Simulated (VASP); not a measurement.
# SnBrCl3 (P6_3/mmc) in VASP: relaxation of cell and atoms with PBE

Aim: the relaxation of cell and atoms of SnBrCl3 with PBE.

Program: VASP 6.6.1. These are calculated values, not measurements. Logs are shortened: lines on timing, memory, paths and dates and some standing lists are left out, and cuts for length are marked.

### 1 The structure

It takes space group P6_3/mmc (No. 194, hexagonal). The conventional cell has a = 7.168 Å, b = 7.168 Å, c = 6.070 Å, α = 90.00°, β = 90.00°, γ = 120.00°. Sn (site symmetry -3m) is surrounded by 6 Cl at 2.49 Å. Br (site symmetry -6m2) is surrounded by 12 Cl at 3.59 to 3.72 Å. Cl (site symmetry mm2) has 2 Sn at 2.49 Å as nearest neighbours.

The cell was built by a generator and needn't be a form met in nature.

### 2 Relaxation of cell and atoms, PBE

INCAR

```
ALGO = Fast
EDIFF = 1E-4
EDIFFG = -0.08
ENCUT = 520
GGA = PE
IBRION = 2
ISIF = 3
ISMEAR = 0
LASPH = T
LCHARG = F
LREAL = Auto
LWAVE = F
NELM = 60
NSW = 24
PREC = Normal
SIGMA = 0.15
```

KPOINTS

```
k-points
0
Gamma
  3 3 3
```

POSCAR

```
SnBrCl3
1.0
    7.1678764200      0.0000000000      0.0000000000
   -3.5839382100      6.2075630700      0.0000000000
    0.0000000000      0.0000000000      6.0695367900
Sn Br Cl
2 2 6
Direct
    0.0000000000      0.0000000000      0.0000000000
    0.0000000000      0.0000000000      0.5000000000
    0.3333333300      0.6666666700      0.7500000000
    0.6666666700      0.3333333300      0.2500000000
    0.8406499000      0.1593501000      0.7500000000
    0.6812998000      0.8406499000      0.2500000000
    0.1593501000      0.3187002000      0.2500000000
    0.8406499000      0.6812998000      0.7500000000
    0.1593501000      0.8406499000      0.2500000000
    0.3187002000      0.1593501000      0.7500000000
```

Potentials or basis: VASP PAW PBE potentials, release 64 (Sn_d, Br, Cl).

The run is started by

```bash
$ cat potpaw_PBE.64/Sn_d/POTCAR potpaw_PBE.64/Br/POTCAR potpaw_PBE.64/Cl/POTCAR > POTCAR
$ mpirun -np 1 vasp_std > vasp.out
```

OUTCAR:

```text
EDIFF = 1E-4
   EDIFFG = -0.08
   ENCUT = 520
   GGA = PE
   IBRION = 2
   ISIF = 3
   ISMEAR = 0
   LASPH = T
   LREAL = Auto
   NELM = 60
   NSW = 24
   PREC = Normal

 ion  position               nearest neighbor table
   1  0.000  0.000  0.000-   7 2.49   8 2.49   5 2.49   9 2.49   6 2.49  10 2.49   2 3.03   2 3.03

   2  0.000  0.000  0.500-   7 2.49   8 2.49   5 2.49   9 2.49   6 2.49  10 2.49   1 3.03   1 3.03

   3  0.333  0.667  0.750-
   4  0.667  0.333  0.250-
   5  0.841  0.159  0.750-   1 2.49   2 2.49
   6  0.681  0.841  0.250-   1 2.49   2 2.49
   7  0.159  0.319  0.250-   1 2.49   2 2.49
   8  0.841  0.681  0.750-   1 2.49   2 2.49
   9  0.159  0.841  0.250-   1 2.49   2 2.49
  10  0.319  0.159  0.750-   1 2.49   2 2.49

  LATTYP: Found a hexagonal cell.
 ALAT       =     7.1678764200
 C/A-ratio  =     0.8467691732

  Lattice vectors:

 A1 = (   7.1678764200,   0.0000000000,   0.0000000000)
 A2 = (  -3.5839382100,   6.2075630700,   0.0000000000)
 A3 = (   0.0000000000,   0.0000000000,   6.0695367900)

Analysis of symmetry for initial positions (statically):
=====================================================================
 Subroutine PRICEL returns:
 Original cell was already a primitive cell.

 Routine SETGRP: Setting up the symmetry group for a
 hexagonal supercell.

 Subroutine GETGRP returns: Found 24 space group operations
 (whereof 12 operations were pure point group operations)
 out of a pool of 24 trial point group operations.

The static configuration has the point symmetry D_3d.
 The point group associated with its full space group is D_6h.

Analysis of symmetry for dynamics (positions and initial velocities):
=====================================================================
 Subroutine PRICEL returns:
 Original cell was already a primitive cell.

 Routine SETGRP: Setting up the symmetry group for a
 hexagonal supercell.

 Subroutine GETGRP returns: Found 24 space group operations
 (whereof 12 operations were pure point group operations)
 out of a pool of 24 trial point group operations.

The dynamic configuration has the point symmetry D_3d.
 The point group associated with its full space group is D_6h.

 Subroutine INISYM returns: Found 24 space group operations
 (whereof 12 operations are pure point group operations),
 and found     1 'primitive' translations

----------------------------------------------------------------------------------------

                                     Primitive cell

  volume of cell :     270.0643

  direct lattice vectors                    reciprocal lattice vectors
     7.167876420  0.000000000  0.000000000     0.139511334  0.080546906  0.000000000
    -3.583938210  6.207563070  0.000000000     0.000000000  0.161093812  0.000000000
     0.000000000  0.000000000  6.069536790     0.000000000  0.000000000  0.164757219

  length of vectors
     7.167876420  7.167876419  6.069536790     0.161093812  0.161093812  0.164757219

  position of ions in fractional coordinates (direct lattice)
     0.000000000  0.000000000  0.000000000
     0.000000000  0.000000000  0.500000000
     0.333333330  0.666666670  0.750000000
     0.666666670  0.333333330  0.250000000
     0.840649900  0.159350100  0.750000000
     0.681299800  0.840649900  0.250000000
     0.159350100  0.318700200  0.250000000
     0.840649900  0.681299800  0.750000000
     0.159350100  0.840649900  0.250000000
     0.318700200  0.159350100  0.750000000

  ion indices of the primitive-cell ions
   primitive index   ion index
                 1           1
                 2           2
                 3           3
                 4           4
                 5           5
                 6           6
                 7           7
                 8           8
                 9           9
                10          10

----------------------------------------------------------------------------------------

 KPOINTS: k-points

Automatic generation of k-mesh.
 Grid dimensions read from file:
 generate k-points for:    3    3    3

 Generating k-lattice:

  Cartesian coordinates                     Fractional coordinates (reciprocal lattice)
     0.046503778  0.026848969  0.000000000     0.333333333  0.000000000  0.000000000
     0.000000000  0.053697937  0.000000000     0.000000000  0.333333333  0.000000000
     0.000000000  0.000000000  0.054919073     0.000000000  0.000000000  0.333333333

  Length of vectors
     0.053697937  0.053697937  0.054919073

  Shift w.r.t. Gamma in fractional coordinates (k-lattice)
     0.000000000  0.000000000  0.000000000

 Subroutine IBZKPT returns following result:
 ===========================================

 Found      6 irreducible k-points:

 Following reciprocal coordinates:
            Coordinates               Weight
  0.000000  0.000000  0.000000      1.000000
  0.333333 -0.000000  0.000000      6.000000
  0.333333  0.333333  0.000000      2.000000
  0.000000  0.000000  0.333333      2.000000
  0.333333 -0.000000  0.333333     12.000000
  0.333333  0.333333  0.333333      4.000000
   k-points           NKPTS =      6   k-points in BZ     NKDIM =      6   number of bands    NBANDS=     50
   number of dos      NEDOS =    301   number of ions     NIONS =     10
   total plane-waves  NPLWV =  57600
   dimension x,y,z NGX =    40 NGY =   40 NGZ =   36
   dimension x,y,z NGXF=    80 NGYF=   80 NGZF=   72
   ions per type =               2   2   6
   NGX,Y,Z   is equivalent  to a cutoff of   9.28,  9.28,  9.86 a.u.
   NGXF,Y,Z  is equivalent  to a cutoff of  18.55, 18.55, 19.72 a.u.
 SYSTEM =  unknown system
   PREC   = normal    normal or accurate (medium, high low for compatibility)
   ISTART =      0    job   : 0-new  1-cont  2-samecut
   ICHARG =      2    charge: 1-file 2-atom 10-const
   ISPIN  =      1    spin polarized calculation?
   LNONCOLLINEAR =      F non collinear calculations
   LSORBIT =      F    spin-orbit coupling
   LASPH  =      T    aspherical Exc in radial PAW
   ENCUT  =  520.0 eV  38.22 Ry    6.18 a.u.  13.33 13.33 11.29*2*pi/ulx,y,z
   NELM   =     60;   NELMIN=  2; NELMDL= -5     # of ELM steps
   EDIFF  = 0.1E-03   stopping-criterion for ELM
   LREAL  =      T    real-space projection
   EDIFFG = -.8E-01   stopping-criterion for IOM
   NSW    =     24    number of steps for IOM
   IBRION =      2    ionic relax: 0-MD 1-quasi-New 2-CG
   NFREE  =      1    steps in history (QN), initial steepest desc. (CG)
   ISIF   =      3    stress and relaxation
   ISYM   =      2    0-nonsym 1-usesym 2-fastsym
   POTIM  = 0.5000    time-step for ionic-motion
   TEBEG  =    0.0;   TEEND  =   0.0 temperature during run
   PSTRESS=    0.0 pullay stress
   NELECT =      84.0000    total number of electrons
   NUPDOWN=      -1.0000    fix difference up-down
   EMIN   =  10.00;   EMAX   =-10.00  energy-range for DOS
   EFERMI =   0.00;   METHOD = LEGACY
   ISMEAR =     0;   SIGMA  =   0.15  broadening in eV -4-tet -1-fermi 0-gaus
   EFERMI_NEDOS =   21; number of points for ismear=-14 and -15
   IALGO  =     68    algorithm
   IMIX   =      4    mixing-type and parameters
     AMIX     =   0.40;   BMIX     =  1.00
     AMIX_MAG =   1.60;   BMIX_MAG =  1.00
  volume/ion in A,a.u.               =      27.01       182.25
  Fermi-wavevector in a.u.,A,eV,Ry     =   1.109206  2.096095 16.739763  1.230338
  Thomas-Fermi vector in A             =   2.245743
   LORBIT       =      0    0 simple, 1 ext, 2 COOP (PROOUT), +10 PAW based schemes
   GGA     = PE    functional components
   LHFCALC =     F    Hartree Fock is set to
   AEXX    =    0.0000 exact exchange contribution
   IVDW    =     0    specifies the selected vdW correction
   LEPSILON=     F    determine dielectric tensor
   LRPA    =     F    only Hartree local field effects (RPA)
 conjugate gradient relaxation of ions
 non-spin polarized calculation
 RMM-DIIS sequential band-by-band and
 Gauss-broadening in eV      SIGMA  =   0.15
  energy-cutoff  :      520.00
  volume of cell :      270.06
 maximum number of plane-waves:      7279
   NGX = 27   NGY = 27   NGZ = 23

--------------------------------------- Ionic step        1  -------------------------------------------

 number of electron      84.0000016 magnetization

 Free energy of the ion-electron system (eV)
  ---------------------------------------------------
  ext. energy  EPLUGINS =         0.00000000
  ---------------------------------------------------
  free energy    TOTEN  =       -25.96609669 eV

  energy without entropy =      -25.90583794  energy(sigma->0) =      -25.93596731

------------------------ aborting loop because EDIFF is reached ----------------------------------------

  FORCE on cell =-STRESS in cart. coord.  units (eV):
  Direction    XX          YY          ZZ          XY          YZ          ZX
  --------------------------------------------------------------------------------------
  -------------------------------------------------------------------------------------
  Total        5.1628774      5.1628774     11.8330734      0.0000000     -0.0000000     -0.0000000
  in kB       30.6291676     30.6291676     70.2006190      0.0000000     -0.0000000     -0.0000000
  external PRESSURE =      43.8196514 kB  Pullay stress =       0.0000000 kB

 VOLUME and BASIS-vectors are now :
 -----------------------------------------------------------------------------
  energy-cutoff  :      520.00
  volume of cell :      270.06
      direct lattice vectors                 reciprocal lattice vectors
     7.167876420  0.000000000  0.000000000     0.139511334  0.080546906  0.000000000
    -3.583938210  6.207563070  0.000000000     0.000000000  0.161093812  0.000000000
     0.000000000  0.000000000  6.069536790     0.000000000  0.000000000  0.164757219
[... 310 lines left out ...]
 -----------------------------------------------------------------------------------
      0.00000      0.00000      0.00000         0.000000      0.000000      0.000000
      0.00000     -0.00000      3.26787         0.000000      0.000000      0.000000
     -0.00000      4.20665      4.90181         0.000000      0.000000      0.000000
      3.64307      2.10332      1.63394         0.000000      0.000000      0.000000
      5.54958      1.00260      4.90181         0.052294     -0.030192     -0.000000
      1.90652      5.30738      1.63394         0.052294      0.030192     -0.000000
     -0.00000      2.00519      1.63394         0.000000     -0.060384     -0.000000
      3.64307      4.30478      4.90181        -0.000000      0.060384      0.000000
     -1.90652      5.30738      1.63394        -0.052294      0.030192      0.000000
      1.73655      1.00260      4.90181        -0.052294     -0.030192      0.000000
 -----------------------------------------------------------------------------------
    total drift:                                0.000000      0.000000      0.000000

  FREE ENERGIE OF THE ION-ELECTRON SYSTEM (eV)
  ---------------------------------------------------
  free  energy   TOTEN  =       -26.4589783658 eV

  energy  without entropy=      -26.3248333900  energy(sigma->0) =      -26.39190588

--------------------------------------- Ionic step        9  -------------------------------------------

 number of electron      83.9999839 magnetization

 Free energy of the ion-electron system (eV)
  ---------------------------------------------------
  ext. energy  EPLUGINS =         0.00000000
  ---------------------------------------------------
  free energy    TOTEN  =       -26.46966325 eV

  energy without entropy =      -26.32988341  energy(sigma->0) =      -26.39977333

 E-fermi :   1.2039     XC(G=0):  -8.0420

 val. band max:        1.1628003602   @ k =   0.0000   0.0000   0.0000
 cond. band min:       1.2927084667   @ k =   0.3333  -0.0000   0.3333
 fundamental gap:      0.1299081064
 Fermi energy:         1.2039047949

 k-point     1 :       0.0000    0.0000    0.0000
  band No.  band energies     occupation
      1     -21.1292      2.00000
      2     -21.1292      2.00000
      3     -21.1260      2.00000
      4     -21.0125      2.00000
      5     -21.0125      2.00000
      6     -20.9926      2.00000
[... 329 lines left out ...]
 POSITION                                       TOTAL-FORCE (eV/Angst)
 -----------------------------------------------------------------------------------
      0.00000     -0.00000      6.56941        -0.000000     -0.000000     -0.000000
      0.00000     -0.00000      3.28471        -0.000000     -0.000000     -0.000000
     -0.00000      4.22764      4.92706        -0.000000     -0.000000      0.000000
      3.66124      2.11382      1.64235        -0.000000     -0.000000     -0.000000
      5.58489      1.00320      4.92706         0.051508     -0.029738     -0.000000
      1.92365      5.33826      1.64235         0.051508      0.029738     -0.000000
     -0.00000      2.00640      1.64235         0.000000     -0.059476     -0.000000
      3.66124      4.33506      4.92706        -0.000000      0.059476      0.000000
     -1.92365      5.33826      1.64235        -0.051508      0.029738      0.000000
      1.73759      1.00320      4.92706        -0.051508     -0.029738      0.000000
 -----------------------------------------------------------------------------------
    total drift:                                0.000000      0.000000      0.000000

  FREE ENERGIE OF THE ION-ELECTRON SYSTEM (eV)
  ---------------------------------------------------
  free  energy   TOTEN  =       -26.4696632524 eV

  energy  without entropy=      -26.3298834090  energy(sigma->0) =      -26.39977333

 reached required accuracy - stopping structural energy minimisation
```

It took 2.6 min on 1 thread of Intel Xeon Platinum 8488C (Sapphire Rapids), shared host; peak memory 0.27 GiB.

What came out:

| Quantity | Value |
| --- | --- |
| Free energy | -26.4697 eV |
| Relaxed volume | 30.51 Å³/atom |
| Relaxed cell | a = 7.322 Å, b = 7.322 Å, c = 6.569 Å, α = 90.00°, β = 90.00°, γ = 120.00° |
| Space group after relaxing (to 0.05 Å) | P6_3/mmc (No. 194) |
| Energy gained by relaxing | 50.4 meV/atom |
| Ionic steps | 9 |
| Pressure after relaxing | 0.0 GPa |
| Largest force after relaxing | 0.059 eV/Å |
| Band gap on the k mesh | none (metal or under the smearing width) |

Forces in eV/Å, atoms in the order of the input:
```
Sn   0.000  0.000  0.000
Sn   0.000  0.000  0.000
Br   0.000  0.000  0.000
Br   0.000  0.000  0.000
Cl   0.052 -0.030  0.000
Cl   0.052  0.030  0.000
Cl   0.000 -0.059  0.000
Cl   0.000  0.059  0.000
Cl  -0.052  0.030  0.000
Cl  -0.052 -0.030  0.000
```

Step by step:
```tsv
step	energy change (eV)	largest force (eV/Å)	pressure (GPa)	volume (Å³)
1	0.0000	0.4743	4.38	270.06
2	-0.4472	0.2932	-0.07	299.88
3	-0.4474	0.3133	-0.34	299.61
4	-0.4467	0.2636	0.03	298.01
5	-0.4471	0.2811	0.00	298.59
6	-0.4800	0.1894	0.11	299.47
7	-0.4926	0.0408	0.43	300.60
8	-0.4929	0.0604	0.42	300.48
9	-0.5036	0.0595	0.05	305.05
```

Final structure:
```
Sn Br Cl
1.0
     7.32249    0.00000    0.00000
    -3.66124    6.34146    0.00000
     0.00000    0.00000    6.56941
Sn Br Cl
2 2 6
Direct
  0.00000 0.00000 0.00000
  0.00000 0.00000 0.50000
  0.33333 0.66667 0.75000
  0.66667 0.33333 0.25000
  0.84180 0.15820 0.75000
  0.68361 0.84180 0.25000
  0.15820 0.31639 0.25000
  0.84180 0.68361 0.75000
  0.15820 0.84180 0.25000
  0.31639 0.15820 0.75000
```

Levels at points of the mesh, in eV from the Fermi level:
| k point | band 39 | band 40 | band 41 | band 42 | band 43 | band 44 | band 45 | band 46 |
| --- | --- | --- | --- | --- | --- | --- | --- | --- |
| (0.00, 0.00, 0.00) | -0.15 | -0.05 | -0.05 | -0.04 | -0.04 | 0.34 | 3.25 | 3.99 |

Caveat: the relaxation stopped at a loose force limit of 0.08 eV/Å, so its end isn't a converged minimum.
